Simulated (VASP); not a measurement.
Calculation: PBEsol GGA, VASP's PBE PAW potentials (set 64) (plane waves; VASP).

Input for VASP

### INCAR
```
SYSTEM = BAs
PREC = Accurate
ENCUT = 620
EDIFF = 1E-6
NELM = 100
ALGO = Normal
LREAL = .FALSE.
LASPH = .TRUE.
ISMEAR = 0
SIGMA = 0.05
GGA = PS
LMAXMIX = 4
LWAVE = .FALSE.
LCHARG = .FALSE.
IBRION = 2
ISIF = 3
NSW = 40
EDIFFG = -0.02
PSTRESS = 450
```

### POSCAR
```
BAs
1
    0.0000000000     2.2279391826     2.2279391826
    2.2279391826    -0.0000000000     2.2279391826
    2.2279391826     2.2279391826    -0.0000000000
B As
1 1
Direct
  0.0000000000   0.0000000000   1.0000000000
  0.2500000000   0.2500000000   0.2500000000
```

**KPOINTS**
```
Automatic mesh
0
Gamma
10 10 10
0 0 0
```

POTCAR, in this order: B As (PBE.64 set). Program: vasp_std.

Task: Estimate the energy per atom (σ→0), without the PV term.

Result: 
```yaml
energy per atom (σ→0): -5.799 eV/atom
```

OSZICAR:
```
...
DAV:   5    -0.126895295721E+02   -0.37077E-06   -0.37076E-06   864   0.903E-03    0.655E+00
DAV:   6    -0.117470595372E+02    0.94247E+00   -0.23893E+00   792   0.878E+00    0.327E+00
DAV:   7    -0.116098338013E+02    0.13723E+00   -0.43987E-01  1048   0.395E+00    0.108E+00
DAV:   8    -0.115979316540E+02    0.11902E-01   -0.23471E-02   784   0.111E+00    0.156E-01
DAV:   9    -0.115980575772E+02   -0.12592E-03   -0.49862E-04  1040   0.203E-01    0.898E-02
DAV:  10    -0.115981044938E+02   -0.46917E-04   -0.13384E-04   792   0.792E-02    0.208E-02
DAV:  11    -0.115981052194E+02   -0.72557E-06   -0.43190E-06  1064   0.175E-02
   1 F= -.53859554E+01 E0= -.53859554E+01  d E =-.538596E+01
```

The structure was generated: BAs was put into the zinc blende type (F-43m), its known phase at ambient pressure. It was relaxed first under an external pressure of 45 GPa. F and E0 in the last line of the OSZICAR are per cell and include the PV term, so they are enthalpies.
